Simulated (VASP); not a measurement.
Here is the system:

```yaml
crystal:
  lattice:
    - [2.30604, -3.99418, 0.00000]
    - [2.30604, 3.99418, 0.00000]
    - [0.00000, 0.00000, 7.53632]
  atoms:
    - { symbol: Ag, position: [0.66667, 0.33333, 0.50007] }
    - { symbol: Ag, position: [0.33333, 0.66667, 0.00007] }
    - { symbol: I, position: [0.66667, 0.33333, 0.87493] }
    - { symbol: I, position: [0.33333, 0.66667, 0.37493] }
```

Calculation: r2SCAN+rVV10, VASP's PBE PAW potentials (set 64) (plane waves; VASP). Run with 520 eV cut-off, 6×6×4 Γ-centred mesh, tetrahedra with Blöchl corrections, potentials Ag I.

Unless said otherwise, spin-orbit coupling is left out, though it shifts the bands of the heavy elements here.

**Question.** Give the energies of bands 8 to 21 at the high-symmetry points, in eV from the valence-band maximum.

**Answer.** 
| band | Γ | M | K | A | L | H |
|---|---|---|---|---|---|---|
| 8 | -4.08 | -3.75 | -3.79 | -4.17 | -3.89 | -3.80 |
| 9 | -3.09 | -3.07 | -3.11 | -3.03 | -2.99 | -3.10 |
| 10 | -3.09 | -3.01 | -3.11 | -3.03 | -2.99 | -3.10 |
| 11 | -2.99 | -2.97 | -3.10 | -3.03 | -2.90 | -2.85 |
| 12 | -2.99 | -2.95 | -3.08 | -3.03 | -2.90 | -2.85 |
| 13 | -2.90 | -2.70 | -2.58 | -1.65 | -2.78 | -2.74 |
| 14 | -0.71 | -2.59 | -2.58 | -1.65 | -2.78 | -2.74 |
| 15 | -0.71 | -2.19 | -2.56 | -0.37 | -1.25 | -1.93 |
| 16 | -0.07 | -1.79 | -1.52 | -0.37 | -1.25 | -1.93 |
| 17 | 0.00 | -1.03 | -1.52 | -0.37 | -1.23 | -1.13 |
| 18 | 0.00 | -0.71 | -1.32 | -0.37 | -1.23 | -1.13 |
| 19 | 1.76 | 3.73 | 4.54 | 3.05 | 3.59 | 4.35 |
| 20 | 3.04 | 3.89 | 4.93 | 3.05 | 3.59 | 4.35 |
| 21 | 6.20 | 5.01 | 4.93 | 5.95 | 5.20 | 5.84 |

The gap is direct, 1.76 eV, from the valence maximum at Γ to the conduction minimum at Γ.

The compound is AgI in the wurtzite structure. It was relaxed first.
